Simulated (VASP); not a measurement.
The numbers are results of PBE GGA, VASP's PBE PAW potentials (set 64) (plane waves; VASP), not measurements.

The input files of a VASP run:

INCAR:
```
ISPIN  =  2   ! spin-polarised
NELMIN  =  4
NELECT  =  251.0
GGA  =  PE   ! PBE
LWAVE  =  T
SYSTEM  =  GeSi62
LORBIT  =  11   ! lm-projected
ALGO  =  Fast
NUPDOWN  =  3
ENCUT  =  400   ! plane-wave cut-off (eV)
ISMEAR  =  0   ! Gaussian
LMAXMIX  =  4   ! l cut-off of mixed one-centre charges
LASPH  =  T   ! aspherical one-centre terms
ISYM  =  0
MAGMOM  =  63*0.0476
SIGMA  =  0.05   ! width (eV)
LCHARG  =  F
PREC  =  Normal
NELM  =  100   ! most electronic steps
LREAL  =  Auto   ! projection in real space or not
EDIFF  =  1E-6   ! SCF stop (eV)
LHYPERFINE  =  T
```

File POSCAR:
```
GeSi62
10.9370750
  0.9999999726   0.0000000000   0.0000000000
  0.0000000000   0.9999999726   0.0000000000
  0.0000000000   0.0000000000   0.9999999726
Si Ge
62 1
Direct
  0.4992515422   0.0005686182   0.0009068287
  0.6251644785   0.1273609421   0.1277817099
  0.7501356874   0.2507251927   0.0001163763
  0.8741422462   0.3749978793   0.1259080093
  0.7504717705   0.0005433652   0.2500611259
  0.8733307796   0.1263196525   0.3757429412
  0.0001098779   0.9998207130   0.9996962439
  0.1242303233   0.1255475431   0.1256401225
  0.2507293486   0.2500273081   0.0008098714
  0.3766436109   0.3763785025   0.1277497085
  0.5005071520   0.5005811873   0.9999311068
  0.6244889336   0.6255009527   0.1253764642
  0.7496925198   0.7500844797   0.9998067718
  0.8744550291   0.8747123855   0.1252615074
  0.2507472778   0.0011055902   0.2494251074
  0.3759639586   0.1267933356   0.3769317879
  0.4998105561   0.2510212779   0.2523638630
  0.7492159165   0.5006445817   0.2488367928
  0.8737326763   0.6244709406   0.3751824792
  0.4999723156   0.9998477832   0.5007690177
  0.6243993409   0.1256127593   0.6251973606
  0.7468163719   0.2500013335   0.4991395478
  0.8725636607   0.3747266679   0.6234105973
  0.7501590625   0.0002847447   0.7495865642
  0.8744357730   0.1251218616   0.8752800007
  0.9995358404   0.4997647830   0.9998235282
  0.1234840274   0.6253059343   0.1248276910
  0.2500222056   0.7498711865   0.9997772892
  0.3746473678   0.8747821887   0.1257664406
  0.9996345182   0.2508600785   0.2504900961
  0.1248347966   0.3748441122   0.3751788274
  0.2496042912   0.5017637975   0.2493378161
  0.3758805384   0.6236016651   0.3740384273
  0.5000558546   0.7503825286   0.2501876319
  0.6242153712   0.8748354434   0.3755854036
  0.9992570662   0.9998781642   0.5000064460
  0.1232770152   0.1247260267   0.6254530873
  0.2490983217   0.2500862014   0.5011059554
  0.3760250853   0.3731977157   0.6240205225
  0.6252711593   0.6232934277   0.6237620249
  0.7498794656   0.7497928329   0.5000901950
  0.8743267370   0.8744427078   0.6253273237
  0.2499962798   0.0002947894   0.7497757846
  0.3747481676   0.1251116117   0.8759457497
  0.4998340089   0.2501264899   0.7504682695
  0.6244115968   0.3748860728   0.8749526505
  0.7504964325   0.5008249318   0.7492201570
  0.8746388801   0.6249640679   0.8752996250
  0.9997524716   0.7502844327   0.2503480636
  0.1259071671   0.8755596800   0.3756956039
  0.9993958598   0.4998085327   0.4992756702
  0.1244565089   0.6242882913   0.6248181119
  0.2509290637   0.7488423651   0.4997249411
  0.3745013812   0.8740487975   0.6254318481
  0.9995134643   0.2504282255   0.7497544065
  0.1259616280   0.3763993311   0.8749461718
  0.2513516332   0.4997198734   0.7482452555
  0.3747053870   0.6244437700   0.8748186898
  0.5001262127   0.7491955877   0.7493589531
  0.6254070973   0.8757624481   0.8752381079
  0.0001722469   0.7498842365   0.7498356024
  0.1250604832   0.8747882782   0.8749831010
  0.5129621584   0.4845097940   0.4850506246
```

**KPOINTS**
```
Regular mesh
0
G
  1 1 1
0 0 0
```

POTCAR, in this order: Si Ge (PBE.64 set). Program: vasp_gam. Read from the step before: WAVECAR.

The cell is charged, with a uniform compensating background. NUPDOWN holds it in a high-spin state with three unpaired electrons, which need not be the ground state.  The supercell is sampled at Γ alone, which is coarse: total energies, pressure and levels can be off, energies of defects by several tenths of an eV.

Task: Estimate the energy per atom (σ→0).

Result: 
```yaml
energy per atom (σ→0): -5.345 eV/atom
```

File OSZICAR:
```
       N       E                     dE             d eps       ncg     rms          rms(c)
DAV:   1    -0.336745558251E+03   -0.33675E+03   -0.57986E-05   768   0.131E-02    0.137E-02
RMM:   2    -0.336745549035E+03    0.92162E-05   -0.26877E-05   686   0.741E-03    0.722E-03
RMM:   3    -0.336745550401E+03   -0.13659E-05   -0.68203E-06   555   0.464E-03    0.422E-03
RMM:   4    -0.336745550598E+03   -0.19784E-06   -0.23422E-06   484   0.231E-03
   1 F= -.33674555E+03 E0= -.33672684E+03  d E =-.374221E-01  mag=     3.0000
```

The cell is a supercell with a defect, built from Si (diamond): Ge_Si-vac_Si, charge +1.
